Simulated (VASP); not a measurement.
These are PBE GGA, VASP's PBE PAW potentials (set 64) (plane waves; VASP) values and carry that method's errors.

A VASP calculation is set up with these files.

**KPOINTS**
```
Automatic mesh
0
Gamma
6 6 5
0 0 0
```

### INCAR
```
GGA = PE
LREAL = .FALSE.   ! projection in real space or not
LMAXMIX = 4   ! l cut-off of mixed one-centre charges
SIGMA = 0.02   ! width (eV)
LWAVE = .FALSE.
SYSTEM = GeO2
ENCUT = 400
ALGO = Normal   ! blocked Davidson
LASPH = .TRUE.   ! aspherical one-centre terms
ISMEAR = 0   ! Gaussian
NELM = 100
NBANDS = 47
LCHARG = .FALSE.
EDIFF = 1E-6
PREC = Accurate
ISIF = 2   ! forces and stress, cell fixed
```

### POSCAR
```
GeO2
1
    4.9535370000     0.0000000000     0.0000000000
   -2.4767690000     4.2898890000     0.0000000000
    0.0000000000     0.0000000000     5.6367790000
Ge O
3 6
Direct
  0.5506500000   0.5506500000   0.0000000000
  0.4493500000   0.0000000000   0.3333330000
  0.0000000000   0.4493500000   0.6666670000
  0.3046500000   0.3956000000   0.7560000000
  0.6044000000   0.9090500000   0.0893330000
  0.0909500000   0.6953500000   0.4226670000
  0.3956000000   0.3046500000   0.2440000000
  0.9090500000   0.6044000000   0.9106670000
  0.6953500000   0.0909500000   0.5773330000
```

POTCAR, in this order: Ge_d O (PBE.64 set). Program: vasp_std.

At this cut-off the stress carries a Pulay error, which pulls relaxed volumes low.

Problem. Estimate the energy per atom (σ→0), pressure, largest force, band gap (on the k-mesh).

Solution. 
| Item | Result |
|---|---|
| energy per atom (σ→0) | -6.405 eV/atom |
| band gap (on the k-mesh) | 3.70 eV |
| pressure | 42.3 kbar |
| largest force | 0.599 eV/Å |

### OSZICAR
```
...
DAV:   8    -0.576683981236E+02    0.37079E-01   -0.46977E-01  3772   0.899E+00    0.101E+00
DAV:   9    -0.576448618978E+02    0.23536E-01   -0.17063E-01  4005   0.561E+00    0.239E-01
DAV:  10    -0.576462629275E+02   -0.14010E-02   -0.12432E-02  2910   0.763E-01    0.100E-01
DAV:  11    -0.576465800836E+02   -0.31716E-03   -0.57737E-04  3701   0.183E-01    0.393E-02
DAV:  12    -0.576465872053E+02   -0.71217E-05   -0.31368E-05  3399   0.126E-01    0.179E-02
DAV:  13    -0.576465900012E+02   -0.27958E-05   -0.36323E-05  4037   0.849E-02    0.412E-03
DAV:  14    -0.576465898674E+02    0.13381E-06   -0.86030E-06  3152   0.434E-02
   1 F= -.57646590E+02 E0= -.57646590E+02  d E =-.198331E-12
```

The structure comes from a computed database's GeO2 entry; how it stands against other phases isn't given here. The cell was not relaxed at this level. The run is one of a series of settings (NBANDS = 47 against the base run), some of them coarse on purpose.
